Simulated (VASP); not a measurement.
Computed with PBE GGA, VASP's PBE PAW potentials (set 64) (plane waves; VASP).

VASP ran on this input.

### INCAR
```
# general
SYSTEM  = GaAgS2
PREC    = Accurate
ENCUT   = 400
LREAL   = .FALSE.
LASPH   = .TRUE.

# electronic loop
EDIFF   = 1E-6
NELM    = 100
ALGO    = Normal
LMAXMIX = 4

# smearing
ISMEAR  = 0
SIGMA   = 0.05

# functional
GGA     = PE

# ions
IBRION  = 2
NSW     = 60
ISIF    = 3
EDIFFG  = -0.02

# output
LWAVE   = .FALSE.
LCHARG  = .FALSE.
```

File KPOINTS:
```
Automatic mesh
0
G
 5 5 5
```

**POSCAR**
```
GaAgS2
1
   -2.8982819720     2.8982819720     5.2461150795
    2.8982819720    -2.8982819720     5.2461150795
    2.8982819720     2.8982819720    -5.2461150795
Ag Ga S
2 2 4
Direct
  1.0000000000   0.0000000000   0.0000000000
  0.7500000000   0.2500000000   0.5000000000
  0.5000000000   0.5000000000   0.0000000000
  0.2500000000   0.7500000000   0.5000000000
  0.3750000000   0.4108667861   0.5358667861
  0.5891332139   0.1250000000   0.9641332139
  0.8750000000   0.8391332139   0.4641332139
  0.1608667861   0.6250000000   0.0358667861
```

POTCAR, in this order: Ag Ga_d S (PBE.64 set). Program: vasp_std.

The resulting files:

File OUTCAR:
```
 ion  position               nearest neighbor table
   1  0.000  0.000  0.000-   5 2.56   6 2.56   8 2.56   7 2.56
   2  0.750  0.250  0.500-   8 2.56   5 2.56   7 2.56   6 2.56
   3  0.500  0.500  0.000-   7 2.32   8 2.32   5 2.32   6 2.32
   4  0.250  0.750  0.500-   5 2.32   6 2.32   7 2.32   8 2.32
   5  0.375  0.411  0.536-   4 2.32   3 2.32   2 2.56   1 2.56
   6  0.589  0.125  0.964-   4 2.32   3 2.32   2 2.56   1 2.56
   7  0.875  0.839  0.464-   3 2.32   4 2.32   1 2.56   2 2.56
   8  0.161  0.625  0.036-   3 2.32   4 2.32   1 2.56   2 2.56
  LATTYP: Found a body centered tetragonal cell.
 ALAT       =     5.7965639440
 C/A-ratio  =     1.8100775322
 Subroutine PRICEL returns:
 Original cell was already a primitive cell.
 Subroutine GETGRP returns: Found  8 space group operations
The static configuration has the point symmetry S_4 .
 The point group associated with its full space group is D_2d.
The dynamic configuration has the point symmetry S_4 .
 Subroutine INISYM returns: Found  8 space group operations
 Subroutine IBZKPT returns following result:
 Found     18 irreducible k-points:

 Following reciprocal coordinates:
            Coordinates               Weight
  0.000000  0.000000  0.000000      1.000000
...
```

**OSZICAR**
```
       N       E                     dE             d eps       ncg     rms          rms(c)
DAV:   1     0.624303574480E+03    0.62430E+03   -0.27991E+04  1711   0.176E+03
DAV:   2     0.559062781297E+02   -0.56840E+03   -0.54954E+03  1748   0.514E+02
DAV:   3    -0.282827158666E+02   -0.84189E+02   -0.82977E+02  1869   0.151E+02
DAV:   4    -0.330452060384E+02   -0.47625E+01   -0.47295E+01  1919   0.403E+01
DAV:   5    -0.332358512940E+02   -0.19065E+00   -0.19026E+00  2064   0.726E+00    0.143E+01
DAV:   6    -0.318266734821E+02    0.14092E+01   -0.39826E+00  2169   0.276E+01    0.106E+01
DAV:   7    -0.318316171330E+02   -0.49437E-02   -0.18892E+00  1869   0.723E+00    0.458E+00
DAV:   8    -0.318270551587E+02    0.45620E-02   -0.15254E-01  2026   0.376E+00    0.173E+00
DAV:   9    -0.318275776033E+02   -0.52244E-03   -0.24946E-02  2186   0.102E+00    0.550E-01
DAV:  10    -0.318276383124E+02   -0.60709E-04   -0.14716E-03  2196   0.295E-01    0.286E-01
DAV:  11    -0.318280666343E+02   -0.42832E-03   -0.49524E-04  1669   0.111E-01    0.345E-02
DAV:  12    -0.318281100050E+02   -0.43371E-04   -0.79843E-05  2036   0.666E-02    0.305E-02
DAV:  13    -0.318281123170E+02   -0.23119E-05   -0.18218E-05  2117   0.261E-02    0.143E-02
DAV:  14    -0.318281159893E+02   -0.36724E-05   -0.68019E-06  1505   0.143E-02    0.322E-03
DAV:  15    -0.318281162974E+02   -0.30809E-06   -0.70405E-07  1248   0.692E-03
   1 F= -.31828116E+02 E0= -.31828116E+02  d E =-.318281E+02
       N       E                     dE             d eps       ncg     rms          rms(c)
DAV:   1    -0.318299173229E+02   -0.18013E-02   -0.63498E-02  1620   0.134E+00    0.233E-01
DAV:   2    -0.318292726291E+02    0.64469E-03   -0.20194E-03  2181   0.361E-01    0.138E-01
DAV:   3    -0.318288558632E+02    0.41677E-03   -0.35629E-04  2117   0.194E-01    0.292E-02
DAV:   4    -0.318288597239E+02   -0.38607E-05   -0.90362E-05  1774   0.607E-02    0.154E-02
DAV:   5    -0.318288602438E+02   -0.51991E-06   -0.49239E-06  1709   0.149E-02
   2 F= -.31828860E+02 E0= -.31828860E+02  d E =-.743946E-03
       N       E                     dE             d eps       ncg     rms          rms(c)
DAV:   1    -0.318348640386E+02   -0.60043E-02   -0.30123E-01  1596   0.293E+00    0.508E-01
DAV:   2    -0.318317963918E+02    0.30676E-02   -0.95384E-03  2172   0.772E-01    0.301E-01
DAV:   3    -0.318298233159E+02    0.19731E-02   -0.17199E-03  2179   0.406E-01    0.638E-02
DAV:   4    -0.318298363817E+02   -0.13066E-04   -0.37028E-04  1774   0.125E-01    0.334E-02
DAV:   5    -0.318298392148E+02   -0.28331E-05   -0.22050E-05  1930   0.300E-02    0.179E-02
DAV:   6    -0.318298400020E+02   -0.78719E-06   -0.14050E-06  1117   0.122E-02
   3 F= -.31829840E+02 E0= -.31829840E+02  d E =-.172370E-02
       N       E                     dE             d eps       ncg     rms          rms(c)
DAV:   1    -0.318490707369E+02   -0.19232E-01   -0.11949E+00  1590   0.584E+00    0.101E+00
DAV:   2    -0.318368803707E+02    0.12190E-01   -0.37758E-02  2183   0.156E+00    0.600E-01
DAV:   3    -0.318290650634E+02    0.78153E-02   -0.68281E-03  1960   0.795E-01    0.125E-01
DAV:   4    -0.318291251456E+02   -0.60082E-04   -0.15167E-03  1747   0.246E-01    0.657E-02
DAV:   5    -0.318291358883E+02   -0.10743E-04   -0.72407E-05  1889   0.523E-02    0.348E-02
DAV:   6    -0.318291390199E+02   -0.31316E-05   -0.63904E-06  1806   0.240E-02    0.355E-03
DAV:   7    -0.318291391803E+02   -0.16042E-06   -0.17001E-06  1161   0.100E-02
   4 F= -.31829139E+02 E0= -.31829139E+02  d E =-.102288E-02
       N       E                     dE             d eps       ncg     rms          rms(c)
DAV:   1    -0.318394757253E+02   -0.10337E-01   -0.57086E-01  1587   0.405E+00    0.699E-01
DAV:   2    -0.318337120508E+02    0.57637E-02   -0.18185E-02  2190   0.104E+00    0.414E-01
DAV:   3    -0.318299801891E+02    0.37319E-02   -0.31385E-03  2056   0.586E-01    0.875E-02
DAV:   4    -0.318300058445E+02   -0.25655E-04   -0.75217E-04  1765   0.194E-01    0.459E-02
DAV:   5    -0.318300135183E+02   -0.76737E-05   -0.56248E-05  2118   0.462E-02    0.246E-02
DAV:   6    -0.318300150868E+02   -0.15685E-05   -0.25496E-06  1344   0.171E-02    0.359E-03
DAV:   7    -0.318300151892E+02   -0.10245E-06   -0.10121E-06   885   0.853E-03
   5 F= -.31830015E+02 E0= -.31830015E+02  d E =-.189889E-02
       N       E                     dE             d eps       ncg     rms          rms(c)
DAV:   1    -0.318362780475E+02   -0.62630E-02   -0.16712E-01  1805   0.356E+00    0.592E-01
DAV:   2    -0.318312684972E+02    0.50096E-02   -0.23100E-02  1792   0.169E+00    0.230E-01
DAV:   3    -0.318304747946E+02    0.79370E-03   -0.20736E-03  2210   0.362E-01    0.139E-01
DAV:   4    -0.318302049715E+02    0.26982E-03   -0.67309E-04  1953   0.236E-01    0.413E-02
DAV:   5    -0.318301905797E+02    0.14392E-04   -0.20966E-04  1641   0.125E-01    0.189E-02
DAV:   6    -0.318301876709E+02    0.29088E-05   -0.17877E-05  1913   0.216E-02    0.161E-02
DAV:   7    -0.318301867250E+02    0.94586E-06   -0.36413E-06  1245   0.223E-02
   6 F= -.31830187E+02 E0= -.31830187E+02  d E =-.171536E-03
       N       E                     dE             d eps       ncg     rms          rms(c)
DAV:   1    -0.318308157876E+02   -0.62812E-03   -0.16193E-02  1808   0.111E+00    0.186E-01
DAV:   2    -0.318303148496E+02    0.50094E-03   -0.22771E-03  1744   0.538E-01    0.718E-02
DAV:   3    -0.318302421006E+02    0.72749E-04   -0.21105E-04  2282   0.116E-01    0.433E-02
DAV:   4    -0.318302225790E+02    0.19522E-04   -0.64989E-05  1955   0.741E-02    0.127E-02
DAV:   5    -0.318302214132E+02    0.11658E-05   -0.20512E-05  1646   0.396E-02    0.585E-03
DAV:   6    -0.318302217192E+02   -0.30594E-06   -0.15142E-06   899   0.686E-03
   7 F= -.31830222E+02 E0= -.31830222E+02  d E =-.206530E-03
```

File OUTCAR:
```
------------------------ aborting loop because EDIFF is reached ----------------------------------------
  FORCE on cell =-STRESS in cart. coord.  units (eV):
  Direction    XX          YY          ZZ          XY          YZ          ZX
  --------------------------------------------------------------------------------------
  Total       -0.0683341     -0.0683341     -0.0377355      0.0000000     -0.0000000      0.0000000
  in kB       -0.6199165     -0.6199165     -0.3423310      0.0000000     -0.0000000      0.0000000
  external PRESSURE =      -0.5273880 kB  Pullay stress =       0.0000000 kB
  volume of cell :      176.61
      direct lattice vectors                 reciprocal lattice vectors
    -2.886986866  2.886986866  5.297429954     0.000000000  0.173190951  0.094385391
     2.886986866 -2.886986866  5.297429954     0.173190951  0.000000000  0.094385391
     2.886986866  2.886986866 -5.297429954     0.173190951  0.173190951  0.000000000
 POSITION                                       TOTAL-FORCE (eV/Angst)
 -----------------------------------------------------------------------------------
      0.00000     -0.00000      0.00000        -0.000000     -0.000000     -0.000000
      0.00000      2.88699      2.64871        -0.000000     -0.000000     -0.000000
      0.00000      0.00000      5.29743        -0.000000     -0.000000     -0.000000
      2.88699      0.00000      2.64871        -0.000000     -0.000000      0.000000
      1.65367      1.44349      1.32436        -0.016564     -0.000000      0.000000
      1.44349      4.12031     -1.32436        -0.000000      0.016564     -0.000000
      1.23332      1.44349      6.62179         0.016564     -0.000000     -0.000000
      1.44349     -1.23332      3.97307        -0.000000     -0.016564      0.000000
 -----------------------------------------------------------------------------------
    total drift:                                0.000011      0.000011      0.000003
  FREE ENERGIE OF THE ION-ELECTRON SYSTEM (eV)
  ---------------------------------------------------
  free  energy   TOTEN  =       -31.8302217192 eV

  energy  without entropy=      -31.8302217192  energy(sigma->0) =      -31.83022172

 reached required accuracy - stopping structural energy minimisation
```
(Selected blocks of OUTCAR.)

**CONTCAR**
```
GaAgS2
   1.00000000000000
    -2.8869868658883884    2.8869868658883884    5.2974299544446204
     2.8869868658883884   -2.8869868658883884    5.2974299544446204
     2.8869868658883884    2.8869868658883884   -5.2974299544446204
  Ag              Ga              S
     2     2     4
Direct
     0.0000000000000000    0.0000000000000000    0.0000000000000000
     0.7500000000000000    0.2500000000000000    0.5000000000000000
     0.5000000000000000    0.5000000000000000    0.0000000000000000
     0.2500000000000000    0.7500000000000000    0.5000000000000000
     0.3750000000000000    0.4114003316934984    0.5364003316934984
     0.5885996683065016    0.1250000000000000    0.9635996683065016
     0.8750000000000000    0.8385996683065016    0.4635996683065016
     0.1614003316934984    0.6250000000000000    0.0364003316934984
```

The structure comes from a measured GaAgS2 entry (I-42d) of the Crystallography Open Database, whose conditions weren't checked. This run relaxes it. Symmetry was kept, so distortions that lower it aren't found. The start is the result of an earlier pass.
